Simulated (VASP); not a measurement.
These are PBE GGA, VASP's PBE PAW potentials (set 64) (plane waves; VASP 6.6.1) values and carry that method's errors.

VASP input:

**INCAR**
```
ALGO=Fast
EDIFF=1E-6
ENCUT=400
GGA=PE
ISMEAR=0
ISPIN=2
ISYM=0
LASPH=.TRUE.
LCHARG=.FALSE.
LHYPERFINE=.TRUE.
LMAXMIX=4
LORBIT=11
LREAL=Auto
LWAVE=.FALSE.
MAGMOM=63*0.0476
NELECT=255.0
NELM=100
NELMIN=4
NUPDOWN=3
PREC=Normal
SIGMA=0.05
SYSTEM=Ga31As31Te
```

File KPOINTS:
```
Automatic mesh
0
Gamma
1 1 1
0 0 0
```

**POSCAR**
```
Ga31As31Te
1
   11.5222104212     0.0000000000     0.0000000000
    0.0000000000    11.5222104212     0.0000000000
    0.0000000000     0.0000000000    11.5222104212
Ga As Te
31 31 1
Direct
  0.5031543982   0.0031633813   0.0033161868
  0.7462586417   0.2463094115   0.0027941056
  0.7461597176   0.0028186151   0.2464009086
  0.0013423915   0.0008479508   0.0007795834
  0.2534022003   0.2529720318   0.0033548653
  0.4963719010   0.4960539238   0.0029467567
  0.7501080296   0.7503217006   0.9999020363
  0.2536241888   0.0033687483   0.2530914024
  0.7552028311   0.5051330493   0.2454974902
  0.4964223461   0.0030856795   0.4959135710
  0.7552090110   0.2454716101   0.5051320113
  0.7499355228   0.9999310414   0.7502309079
  0.0003878692   0.4997168204   0.9998560558
  0.2509064375   0.7510493715   0.0007347693
  0.0011509484   0.2496697047   0.2497970385
  0.2530640051   0.4961415897   0.2463411401
  0.4999038184   0.7509360506   0.2497558212
  0.0004389554   0.9999059679   0.4998894427
  0.2532538826   0.2462049378   0.4958853068
  0.4957138406   0.5050530068   0.5051005205
  0.7494559897   0.7515250269   0.4993213932
  0.2509542562   0.0008003640   0.7511845344
  0.4999026776   0.2497053791   0.7510514976
  0.7495817068   0.4990256082   0.7519068021
  0.0011899477   0.7509373419   0.2497174737
  0.0022099458   0.4991585352   0.4993342609
  0.2500124579   0.7503180868   0.4999374809
  0.0012876416   0.2496077609   0.7508957099
  0.2500360650   0.4995987257   0.7500472960
  0.4997382427   0.7509512145   0.7508861584
  0.0006557941   0.7505121557   0.7505301111
  0.6174359688   0.1311361245   0.1311509843
  0.8751897669   0.3736972367   0.1236611414
  0.8752132419   0.1236387480   0.3738779844
  0.1259231853   0.1248304937   0.1248882993
  0.3813417307   0.3671587996   0.1313078177
  0.6239321466   0.6250996438   0.1236183169
  0.8749905058   0.8752122002   0.1243477754
  0.3817156715   0.1314980196   0.3667972691
  0.8763246942   0.6259739280   0.3757532254
  0.6238772719   0.1236722994   0.6250656248
  0.8763760994   0.3756345774   0.6260744678
  0.8749454409   0.1243519443   0.8750956071
  0.1252422376   0.6247327285   0.1242508283
  0.3748832560   0.8756267082   0.1248648522
  0.1261966161   0.3742785145   0.3744113230
  0.3737881980   0.6250764206   0.3738631398
  0.6245445329   0.8758340306   0.3744828468
  0.1254180412   0.1243528156   0.6246945387
  0.3738416004   0.3736087165   0.6250270624
  0.6258759914   0.6259024693   0.6261470835
  0.8749340749   0.8747443145   0.6248568771
  0.3749636227   0.1248235030   0.8758455711
  0.6244870223   0.3743510780   0.8759983312
  0.8749954758   0.6248092925   0.8747785659
  0.1251939578   0.8750908990   0.3747488825
  0.1249077094   0.6248298853   0.6248887472
  0.3744065315   0.8752856446   0.6247542442
  0.1252010495   0.3746481955   0.8750241378
  0.3743132634   0.6246695699   0.8750223928
  0.6248468014   0.8749948287   0.8749907731
  0.1251834709   0.8750945384   0.8750838310
  0.6123501611   0.3621500398   0.3621448192
```

POTCAR, in this order: Ga As Te (PBE.64 set). Program: vasp_gam. Read from the step before: WAVECAR.

Output of the run:

OSZICAR:
```
       N       E                     dE             d eps       ncg     rms          rms(c)
DAV:   1    -0.250196002026E+03   -0.25020E+03   -0.10707E-04   872   0.230E-02    0.120E-02
RMM:   2    -0.250195987438E+03    0.14587E-04   -0.36517E-05   697   0.896E-03    0.471E-03
RMM:   3    -0.250195987651E+03   -0.21259E-06   -0.21303E-05   651   0.523E-03    0.350E-03
RMM:   4    -0.250195987547E+03    0.10411E-06   -0.26913E-06   543   0.233E-03
   1 F= -.25019599E+03 E0= -.25019551E+03  d E =-.953797E-03  mag=     3.0000
```

OUTCAR:
```
------------------------ aborting loop because EDIFF is reached ----------------------------------------
  FORCE on cell =-STRESS in cart. coord.  units (eV):
  Direction    XX          YY          ZZ          XY          YZ          ZX
  --------------------------------------------------------------------------------------
  Total       15.6685501     15.6944850     15.6460964      1.0938411      1.1351724      1.0917774
  in kB       16.4108844     16.4380480     16.3873669      1.1456644      1.1889539      1.1435029
  external PRESSURE =      16.4120998 kB  Pullay stress =       0.0000000 kB
  volume of cell :     1529.70
      direct lattice vectors                 reciprocal lattice vectors
    11.522210421  0.000000000  0.000000000     0.086788903  0.000000000  0.000000000
     0.000000000 11.522210421  0.000000000     0.000000000  0.086788903  0.000000000
     0.000000000  0.000000000 11.522210421     0.000000000  0.000000000  0.086788903
 POSITION                                       TOTAL-FORCE (eV/Angst)
 -----------------------------------------------------------------------------------
      5.79745      0.03645      0.03821         0.009204      0.006719      0.007468
      8.59855      2.83803      0.03219        -0.014956      0.001897      0.006411
      8.59741      0.03248      2.83908        -0.009017      0.001174      0.004182
      0.01547      0.00977      0.00898        -0.024695      0.001955      0.000781
      2.91975      2.91480      0.03866         0.011627      0.010392      0.008237
      5.71930      5.71564      0.03395         0.004577     -0.010265      0.001112
      8.64290      8.64536     11.52108        -0.006146      0.003506      0.000553
      2.92231      0.03882      2.91617         0.007297      0.007981      0.010040
      8.70161      5.82025      2.82867         0.004753     -0.003999     -0.006397
      5.71988      0.03555      5.71402         0.002806     -0.004461     -0.009820
      8.70168      2.82838      5.82024         0.003825     -0.001388     -0.000508
      8.64091     11.52142      8.64432        -0.002187     -0.001720      0.004421
      0.00447      5.75784     11.52055         0.004344     -0.007612      0.001713
      2.89100      8.65375      0.00847        -0.000583     -0.024831      0.000414
      0.01326      2.87675      2.87821         0.006330      0.008973      0.006232
      2.91586      5.71665      2.83839         0.000675     -0.019172     -0.001061
      5.76000      8.65244      2.87774         0.007212      0.013566      0.006809
      0.00506     11.52113      5.75983         0.004832     -0.001918     -0.003393
      2.91804      2.83683      5.71369         0.007294      0.008340     -0.013199
      5.71172      5.81933      5.81987        -0.015070     -0.004688     -0.003053
      8.63539      8.65923      5.75329        -0.000292     -0.003394     -0.001145
      2.89155      0.00922      8.65531         0.000410      0.003376     -0.024003
      5.75998      2.87716      8.65377         0.006674      0.002032      0.013953
      8.63684      5.74988      8.66363        -0.002781     -0.002044     -0.012808
      0.01371      8.65246      2.87730        -0.004372     -0.002928      0.004080
      0.02546      5.75141      5.75343        -0.009821     -0.005095     -0.008527
      2.88070      8.64532      5.76038         0.003382      0.003666     -0.009118
      0.01484      2.87603      8.65198        -0.006014      0.002775     -0.003088
      2.88097      5.75648      8.64220         0.002273     -0.005815      0.007230
      5.75809      8.65262      8.65187         0.006956     -0.006080     -0.001007
      0.00756      8.64756      8.64777        -0.007845     -0.006068     -0.006933
      7.11423      1.51098      1.51115        -0.015611     -0.006299     -0.006241
     10.08412      4.30582      1.42485        -0.000715     -0.001160     -0.005053
     10.08439      1.42459      4.30790        -0.007834     -0.005384     -0.005409
      1.45091      1.43832      1.43899         0.000922     -0.001050      0.003091
      4.39390      4.23048      1.51296        -0.003041     -0.009048     -0.004682
      7.18908      7.20253      1.42436        -0.001509     -0.000651     -0.004904
     10.08182     10.08438      1.43276        -0.007070      0.001284      0.009623
      4.39821      1.51515      4.22632        -0.008285     -0.006320     -0.007686
     10.09720      7.21260      4.32951         0.001111      0.001017     -0.002982
      7.18845      1.42498      7.20214        -0.000914     -0.003993      0.000397
     10.09779      4.32814      7.21376        -0.006567      0.002171      0.002675
     10.08131      1.43281     10.08304        -0.003260      0.003534      0.003499
      1.44307      7.19830      1.43164         0.004323     -0.002078      0.013944
      4.31948     10.08916      1.43872         0.007984      0.011111     -0.000265
      1.45406      4.31252      4.31405         0.000650      0.016353      0.003146
      4.30687      7.20226      4.30773        -0.004063      0.002200      0.001672
      7.19613     10.09154      4.31487         0.004010      0.006411      0.008564
      1.44509      1.43282      7.19786         0.000942      0.001340      0.000778
      4.30748      4.30480      7.20169         0.001230      0.005914     -0.004375
      7.21147      7.21178      7.21460        -0.002176      0.001566      0.003829
     10.08117     10.07899      7.19973        -0.001684     -0.006627     -0.003442
      4.32041      1.43824     10.09168         0.001965      0.001598      0.001998
      7.19547      4.31335     10.09344         0.007136      0.011964      0.004684
     10.08188      7.19918     10.07938        -0.002395     -0.000575     -0.004100
      1.44251     10.08298      4.31794         0.002165      0.000140     -0.002703
      1.43921      7.19942      7.20010        -0.004286      0.001289     -0.002133
      4.31399     10.08523      7.19855         0.014972     -0.000194     -0.003883
      1.44259      4.31678     10.08221         0.000082      0.002260      0.001781
      4.31292      7.19757     10.08219         0.016170      0.000982      0.008665
      7.19962     10.08187     10.08183        -0.002958      0.001169      0.003023
      1.44239     10.08302     10.08290         0.000830     -0.002392     -0.000694
      7.05563      4.17277      4.17271         0.017186      0.008595      0.007606
 -----------------------------------------------------------------------------------
    total drift:                                0.180206      0.144305      0.152935
  FREE ENERGIE OF THE ION-ELECTRON SYSTEM (eV)
  ---------------------------------------------------
  free  energy   TOTEN  =      -250.1959875468 eV

  energy  without entropy=     -250.1950337497  energy(sigma->0) =     -250.19551065

 total charge

# of ion       s       p       d       tot
------------------------------------------
    1        1.078   1.130   0.122   2.329
    2        1.080   1.120   0.121   2.320
    3        1.080   1.119   0.120   2.319
    4        1.077   1.139   0.125   2.341
    5        1.078   1.131   0.122   2.330
    6        1.080   1.118   0.120   2.319
    7        1.075   1.139   0.124   2.339
    8        1.078   1.130   0.122   2.329
    9        1.077   1.126   0.122   2.325
   10        1.080   1.118   0.120   2.319
   11        1.077   1.126   0.122   2.326
   12        1.075   1.139   0.124   2.339
   13        1.075   1.140   0.124   2.339
   14        1.077   1.139   0.125   2.341
   15        1.081   1.134   0.124   2.338
   16        1.080   1.119   0.120   2.320
   17        1.081   1.134   0.124   2.338
   18        1.075   1.140   0.124   2.339
   19        1.080   1.119   0.121   2.320
   20        1.077   1.126   0.122   2.326
   21        1.078   1.132   0.124   2.334
...
```
(Selected blocks of OUTCAR.)

The cell is charged, with a uniform compensating background.  The supercell is sampled at Γ alone, which is coarse: total energies, pressure and levels can be off, energies of defects by several tenths of an eV.

The cell is a supercell with a defect, built from GaAs (zinc blende): Te_As-vac_Ga, charge -1. NUPDOWN=3 holds the total moment at 3 μB (a quartet), so the printed moment is imposed, not found. With one hole in the vacancy's acceptor levels a doublet would be expected, and this run doesn't show which spin state is lower.
